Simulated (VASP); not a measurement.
Write the native input for VASP 6.6.1 that does the following.

| Property | Result |
| --- | --- |
| Task | single point |
| Functional | PBE |
| Dispersion | D3(BJ) |
| Potentials or basis | VASP PAW PBE potentials, release 64 (Nb_sv, N, F) |
| Cutoff | 520 eV |
| k mesh | 15 × 15 × 1 |
| Occupations | gaussian, width 0.1 eV |
| Spin | no spin polarisation |
| Dipole correction | yes |
| Further INCAR settings | ALGO = Fast; EDIFF = 1e-06; NBANDS = 56 |

The structure of Nb2NF2 lies in POSCAR:

```
Nb2NF2
1.0
    2.9514344626      0.0000000000      0.0000000000
   -1.4757172313      2.5560172222      0.0000000000
    0.0000000000      0.0000000000     55.0692525685
Nb N F
4 2 4
Direct
    0.3333333333      0.6666666667      0.4483247818
    0.6666666667      0.3333333333      0.3995607867
    0.3333333333      0.6666666667      0.6004392151
    0.6666666667      0.3333333333      0.5516752176
    0.0000000000      0.0000000000      0.4239497767
    0.0000000000      0.0000000000      0.5760502261
    0.0000000000      0.0000000000      0.4748290939
    0.0000000000      0.0000000000      0.3729503913
    0.0000000000      0.0000000000      0.6270496076
    0.0000000000      0.0000000000      0.5251709031
```

The cell was built by a generator and needn't be a form met in nature.

These files were run (other wordings do the same):

INCAR

```
SYSTEM = Nb2NF2
PREC = Accurate
ENCUT = 520
EDIFF = 1E-6
ISMEAR = 0
SIGMA = 0.1
LREAL = .False.
LASPH = .True.
NELM = 100
ALGO = Fast
ISIF = 2
LWAVE = .False.
LCHARG = .False.
LDIPOL = .True.
IDIPOL = 3
DIPOL = 0.5 0.5 0.500
GGA = PE
IVDW = 12
NBANDS = 56
```

KPOINTS

```
Automatic mesh
0
Gamma
  15 15 1
  0 0 0
```

Potentials or basis: VASP PAW PBE potentials, release 64 (Nb_sv, N, F).

Command:

```sh
$ cat potpaw_PBE.64/Nb_sv/POTCAR potpaw_PBE.64/N/POTCAR potpaw_PBE.64/F/POTCAR > POTCAR
$ mpirun -np 1 vasp_std > vasp.out
```

Results of the run:

```yaml
Largest_force: 0.036 eV/Å
Band_gap_on_the_k_mesh: none (metal or under the smearing width)
Dispersion_energy_per_atom: -0.278 eV
```

Wall time 32 min on 1 thread of Intel(R) Xeon(R) 6975P-C (Granite Rapids), with other jobs on the host, peak memory 0.88 GiB.
